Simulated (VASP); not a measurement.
VASP runs on GaSe (space group P6_3/mmc) share one base input (PBE GGA, plane waves, VASP's PBE PAW potentials (set 64)) and change the settings named in each case.

### INCAR
```
ALGO = Normal
EDIFF = 1E-6
ENCUT = 300
GGA = PE
ISIF = 2
ISMEAR = 0
LASPH = .True.
LCHARG = .False.
LMAXMIX = 4
LREAL = .False.
LWAVE = .False.
NELM = 100
PREC = Accurate
SIGMA = 0.01
SYSTEM = GaSe
```

### POSCAR
```
GaSe
1
    3.8140680000     0.0000000000     0.0000000000
   -1.9070340000     3.3030800000     0.0000000000
    0.0000000000     0.0000000000    16.7073920000
Ga Se
4 4
Direct
  0.3333330000   0.6666670000   0.1761400000
  0.6666670000   0.3333330000   0.8238600000
  0.6666670000   0.3333330000   0.6761400000
  0.3333330000   0.6666670000   0.3238600000
  0.3333330000   0.6666670000   0.6061300000
  0.6666670000   0.3333330000   0.3938700000
  0.6666670000   0.3333330000   0.1061300000
  0.3333330000   0.6666670000   0.8938700000
```

KPOINTS:
```
Automatic mesh
0
G
5 5 1
0 0 0
```

POTCAR, in this order: Ga_d Se (PBE.64 set). Program: vasp_std.

```tsv
change	E(σ→0) (eV/atom)	pressure (GPa)
base run	-3.7828	0.45
GGA = PS	-4.1376	[?]
GGA_COMPAT = .FALSE., LNONCOLLINEAR = .TRUE., LSORBIT = .TRUE., MAGMOM = 0.0 0.0 0.0 0.0 0.0 0.0 0.0 0.0 0.0 0.0 0.0 0.0 0.0 0.0 0.0 0.0 0.0 0.0 0.0 0.0 0.0 0.0 0.0 0.0, program vasp_ncl	-3.7952	[?]
KPOINTS 2×2×1 Γ-centred mesh	-3.3498	3.96
```

Problem. Some entries are withheld; supply them.

Solution. 
- GGA = PS, pressure (GPa): -2.05
- GGA_COMPAT = .FALSE., LNONCOLLINEAR = .TRUE., LSORBIT = .TRUE., MAGMOM = 0.0 0.0 0.0 0.0 0.0 0.0 0.0 0.0 0.0 0.0 0.0 0.0 0.0 0.0 0.0 0.0 0.0 0.0 0.0 0.0 0.0 0.0 0.0 0.0, program vasp_ncl, pressure (GPa): 0.52

Energies of different potentials or functionals have different zeros.  At 300 eV the pressure can carry a Pulay error.

Left out are runs that ran out of time, are held back, or changed the cell or the kind of run, fixed moments of cells without a moment, rows past the twelfth, gaps on odd meshes, pressures of charged cells and columns that move by less than the noise.

The structure comes from a computed database's GaSe entry. The cell was not relaxed at this level, its lattice was scaled by up to 2.5 %.
